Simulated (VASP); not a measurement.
# Nb16Pd in VASP: single point with LDA

Aim: the single point of Nb16Pd with LDA.

Program: VASP 6.6.1. These are calculated values, not measurements. Logs are shortened: lines on timing, memory, paths and dates and some standing lists are left out, and cuts for length are marked.

**1. The cell of the first run**

The cell holds a slab with vacuum, 17 atoms: a = 6.600 Å, b = 6.600 Å, c = 16.950 Å, α = 90.00°, β = 90.00°, γ = 90.00°.

**2. Single point, LDA**

Input file INCAR:

```
PREC     = Accurate       # precision mode
ENCUT    = 520            # plane-wave cutoff, eV
EDIFF    = 1E-6           # SCF threshold, eV
ISMEAR   = 0              # smearing method
SIGMA    = 0.05           # smearing width, eV
LREAL    = Auto         
LASPH    = T              # aspherical terms in the spheres
NELM     = 100            # most SCF steps
ALGO     = Normal         # electronic algorithm
ISIF     = 2              # what is computed and relaxed
LWAVE    = F              # write WAVECAR
LCHARG   = F              # write CHGCAR
GGA      = CA             # functional
NBANDS   = 123            # bands
```

Input file KPOINTS:

```
Automatic mesh
0
Gamma
  3 3 1
```

Input file POSCAR:

```
Nb16Pd
1.0
    6.6000000000      0.0000000000      0.0000000000
    0.0000000000      6.6000000000      0.0000000000
    0.0000000000      0.0000000000     16.9500000000
Nb Pd
16 1
Direct
    0.2500000000      0.2500000000      0.0589971091
    0.7500000000      0.2500000000      0.0589971091
    0.2500000000      0.7500000000      0.0589971091
    0.7500000000      0.7500000000      0.0589971091
   -0.0001680303     -0.0019240909      0.1419454867
    0.5001968182     -0.0019327273      0.1419418289
   -0.0043566667      0.4974321212      0.1403359882
    0.5043848485      0.4974300000      0.1403346903
    0.2500422727      0.2578746970      0.2375711504
    0.7500260606      0.2434374242      0.2396840708
    0.2500172727      0.7321813636      0.2345948083
    0.7500245455      0.7467365152      0.2390762242
    0.0454995455     -0.0175957576      0.3228349263
    0.4545962121     -0.0176477273      0.3228316814
   -0.0190596970      0.4905703030      0.3265046018
    0.5191295455      0.4905368182      0.3265035988
    0.7500377273      1.0883206061      0.4021469617
```

Potentials or basis: VASP PAW LDA potentials, release 64 (Nb_sv, Pd).

Command:

```sh
> cat potpaw_LDA.64/Nb_sv/POTCAR potpaw_LDA.64/Pd/POTCAR > POTCAR
> mpirun -np 1 vasp_std > vasp.out
```

OUTCAR:

```text
PREC = Accurate
   ENCUT = 520
   EDIFF = 1E-6
   ISMEAR = 0
   LREAL = Auto
   LASPH = T
   NELM = 100
   ISIF = 2
   GGA = CA

 ion  position               nearest neighbor table
   1  0.250  0.250  0.059-   7 2.72   8 2.72   5 2.73   6 2.73   9 3.03
   2  0.750  0.250  0.059-   8 2.68   7 2.68   6 2.73   5 2.73
   3  0.250  0.750  0.059-   5 2.72   6 2.72   7 2.74   8 2.74  11 2.98
   4  0.750  0.750  0.059-   8 2.70   7 2.70   6 2.72   5 2.72
   5  1.000  0.998  0.142-   4 2.72   3 2.72   2 2.73   1 2.73  10 2.84  12 2.86  11 2.88   9 2.88

   6  0.500  0.998  0.142-   4 2.72   3 2.72   2 2.73   1 2.73  10 2.84  12 2.86  11 2.88   9 2.88

   7  0.996  0.497  0.140-   2 2.68   4 2.70   1 2.72   3 2.74  11 2.79   9 2.83  12 2.85  10 2.88

   8  0.504  0.497  0.140-   2 2.68   4 2.70   1 2.72   3 2.74  11 2.79   9 2.83  12 2.85  10 2.88

   9  0.250  0.258  0.238-  13 2.69  14 2.69  16 2.79  15 2.79   8 2.83   7 2.83   6 2.88   5 2.88
                             1 3.03
  10  0.750  0.243  0.240-  16 2.67  15 2.67   5 2.84   6 2.84   7 2.88   8 2.88  17 2.94  14 2.96
                            13 2.96
  11  0.250  0.732  0.235-  14 2.61  13 2.61   8 2.79   7 2.79  15 2.85  16 2.85   6 2.88   5 2.88
                             3 2.98
  12  0.750  0.747  0.239-  15 2.72  16 2.72   7 2.85   8 2.85   5 2.86   6 2.86  14 2.87  13 2.87

  13  0.045  0.982  0.323-  17 2.47  11 2.61   9 2.69  14 2.70  12 2.87  10 2.96
  14  0.455  0.982  0.323-  17 2.47  11 2.61   9 2.69  13 2.70  12 2.87  10 2.96
  15  0.981  0.491  0.327-  10 2.67  12 2.72   9 2.79  11 2.85  16 3.05
  16  0.519  0.491  0.327-  10 2.67  12 2.72   9 2.79  11 2.85  15 3.05
  17  0.750  0.088  0.402-  13 2.47  14 2.47  10 2.94

  LATTYP: Found a simple tetragonal cell.
 ALAT       =     6.6000000000
 C/A-ratio  =     2.5681818182

  Lattice vectors:

 A1 = (   6.6000000000,   0.0000000000,   0.0000000000)
 A2 = (   0.0000000000,   6.6000000000,   0.0000000000)
 A3 = (   0.0000000000,   0.0000000000,  16.9500000000)

Analysis of symmetry for initial positions (statically):
=====================================================================
 Subroutine PRICEL returns:
 Original cell was already a primitive cell.

 Routine SETGRP: Setting up the symmetry group for a
 simple tetragonal supercell.

 Subroutine GETGRP returns: Found  1 space group operations
 (whereof  1 operations were pure point group operations)
 out of a pool of 16 trial point group operations.

The static configuration has the point symmetry C_1 .

Analysis of symmetry for dynamics (positions and initial velocities):
[... 127 lines left out ...]
   ISIF   =      2    stress and relaxation
   ISYM   =      2    0-nonsym 1-usesym 2-fastsym
   POTIM  = 0.5000    time-step for ionic-motion
   TEBEG  =    0.0;   TEEND  =   0.0 temperature during run
   PSTRESS=    0.0 pullay stress
   NELECT =     218.0000    total number of electrons
   NUPDOWN=      -1.0000    fix difference up-down
   EMIN   =  10.00;   EMAX   =-10.00  energy-range for DOS
   EFERMI =   0.00;   METHOD = LEGACY
   ISMEAR =     0;   SIGMA  =   0.05  broadening in eV -4-tet -1-fermi 0-gaus
   EFERMI_NEDOS =   21; number of points for ismear=-14 and -15
   IALGO  =     38    algorithm
   IMIX   =      4    mixing-type and parameters
     AMIX     =   0.40;   BMIX     =  1.00
     AMIX_MAG =   1.60;   BMIX_MAG =  1.00
  volume/ion in A,a.u.               =      43.43       293.09
  Fermi-wavevector in a.u.,A,eV,Ry     =   1.090120  2.060029 16.168654  1.188363
  Thomas-Fermi vector in A             =   2.226338
   LORBIT       =      0    0 simple, 1 ext, 2 COOP (PROOUT), +10 PAW based schemes
   GGA     = CA    functional components
   LHFCALC =     F    Hartree Fock is set to
   AEXX    =    0.0000 exact exchange contribution
   IVDW    =     0    specifies the selected vdW correction
   LEPSILON=     F    determine dielectric tensor
   LRPA    =     F    only Hartree local field effects (RPA)
 non-spin polarized calculation
 Gauss-broadening in eV      SIGMA  =   0.05
  energy-cutoff  :      520.00
  volume of cell :      738.34
 maximum number of plane-waves:     19887
 NGX is ok and might be reduce to    50
   NGX = 25   NGY = 25   NGZ = 63

 number of electron     218.0000010 magnetization

 Free energy of the ion-electron system (eV)
  ---------------------------------------------------
  ext. energy  EPLUGINS =         0.00000000
  ---------------------------------------------------
  free energy    TOTEN  =      -170.67910674 eV

  energy without entropy =     -170.64635053  energy(sigma->0) =     -170.66272863

 E-fermi :   2.3541     XC(G=0):  -6.4519

 val. band max:        2.3192875314   @ k =   0.0000   0.3333   0.0000
 cond. band min:       2.3560793413   @ k =   0.3333   0.3333   0.0000
 fundamental gap:      0.0367918099
 Fermi energy:         2.3541343169

 k-point     1 :       0.0000    0.0000    0.0000
  band No.  band energies     occupation
      1     -52.2771      2.00000
      2     -52.2390      2.00000
      3     -52.2078      2.00000
      4     -52.1963      2.00000
      5     -52.1806      2.00000
      6     -52.1641      2.00000
[... 609 lines left out ...]
    120       2.9316      0.00000
    121       3.1074      0.00000
 [bands above 121 left out]

------------------------ aborting loop because EDIFF is reached ----------------------------------------

  FORCE on cell =-STRESS in cart. coord.  units (eV):
  Direction    XX          YY          ZZ          XY          YZ          ZX
  --------------------------------------------------------------------------------------
  -------------------------------------------------------------------------------------
  Total       -7.7840144    -13.6243430     -0.4314856      0.0011789      2.3173406     -0.0025099
  in kB      -16.8910498    -29.5643664     -0.9363092      0.0025581      5.0285512     -0.0054464
  external PRESSURE =     -15.7972418 kB  Pullay stress =       0.0000000 kB

 VOLUME and BASIS-vectors are now :
 -----------------------------------------------------------------------------
  energy-cutoff  :      520.00
  volume of cell :      738.34
      direct lattice vectors                 reciprocal lattice vectors
     6.600000000  0.000000000  0.000000000     0.151515152  0.000000000  0.000000000
     0.000000000  6.600000000  0.000000000     0.000000000  0.151515152  0.000000000
     0.000000000  0.000000000 16.950000000     0.000000000  0.000000000  0.058997050

 POSITION                                       TOTAL-FORCE (eV/Angst)
 -----------------------------------------------------------------------------------
      1.65000      1.65000      1.00000         0.000208      0.002006     -0.047748
      4.95000      1.65000      1.00000         0.000197      0.004556      0.077219
      1.65000      4.95000      1.00000        -0.000066     -0.045682     -0.162197
      4.95000      4.95000      1.00000         0.000232      0.150816      0.154943
      6.59889      6.58730      2.40598         0.000604     -0.034970      0.024084
      3.30130      6.58724      2.40591        -0.000608     -0.034739      0.024128
[... 9 lines left out ...]
      3.42626      3.23754      5.53424        -0.007330     -0.161675     -0.004273
      4.95025      0.58292      6.81639        -0.000174      1.351403      0.067055
 -----------------------------------------------------------------------------------
    total drift:                                0.000341      0.002364      0.001080

  FREE ENERGIE OF THE ION-ELECTRON SYSTEM (eV)
  ---------------------------------------------------
  free  energy   TOTEN  =      -170.6791067368 eV

  energy  without entropy=     -170.6463505280  energy(sigma->0) =     -170.66272863
```

OSZICAR:

```text
N       E                     dE             d eps       ncg     rms          rms(c)
DAV:   1     0.295541085337E+04    0.29554E+04   -0.11802E+05  1478   0.166E+03
DAV:   2     0.121695126086E+03   -0.28337E+04   -0.27771E+04  1608   0.776E+02
DAV:   3    -0.153774564393E+03   -0.27547E+03   -0.26927E+03  1980   0.167E+02
DAV:   4    -0.185806163149E+03   -0.32032E+02   -0.31307E+02  2180   0.599E+01
[... 23 lines left out ...]
DAV:  28    -0.170679082946E+03   -0.56875E-04   -0.67698E-06   972   0.901E-03    0.434E-03
DAV:  29    -0.170679097892E+03   -0.14945E-04   -0.24422E-06   900   0.721E-03    0.259E-03
DAV:  30    -0.170679104177E+03   -0.62856E-05   -0.13364E-06   868   0.410E-03    0.169E-03
DAV:  31    -0.170679105883E+03   -0.17052E-05   -0.60026E-07   860   0.417E-03    0.119E-03
DAV:  32    -0.170679106737E+03   -0.85428E-06   -0.41214E-07   812   0.300E-03
   1 F= -.17067911E+03 E0= -.17066273E+03  d E =-.327562E-01
```

Run time: 17 min. Hardware: 1 thread of Intel Xeon Platinum 8488C (Sapphire Rapids), shared host; peak memory 0.68 GiB.

What came out:

- Free energy: -170.6791 eV
- Largest force: 1.353 eV/Å
- Band gap on the k mesh: zero (bands 109 and 110 overlap by 0.24 eV)

Forces in eV/Å, atoms in the order of the input:
```
Nb   0.000  0.002 -0.048
Nb   0.000  0.005  0.077
Nb   0.000 -0.046 -0.162
Nb   0.000  0.151  0.155
Nb   0.001 -0.035  0.024
Nb  -0.001 -0.035  0.024
Nb   0.000 -0.050  0.021
Nb   0.000 -0.050  0.022
Nb  -0.001 -0.087  0.046
Nb   0.000 -0.095 -0.026
Nb   0.000 -0.085 -0.090
Nb   0.000 -0.083 -0.025
Nb   0.009 -0.310 -0.038
Nb  -0.009 -0.310 -0.038
Nb   0.007 -0.162 -0.005
Nb  -0.007 -0.162 -0.004
Pd   0.000  1.351  0.067
```

Caveat: there is no dipole correction, which matters where the two faces differ.

The gap in the log of VASP goes by the Fermi energy; the results here count the filled bands.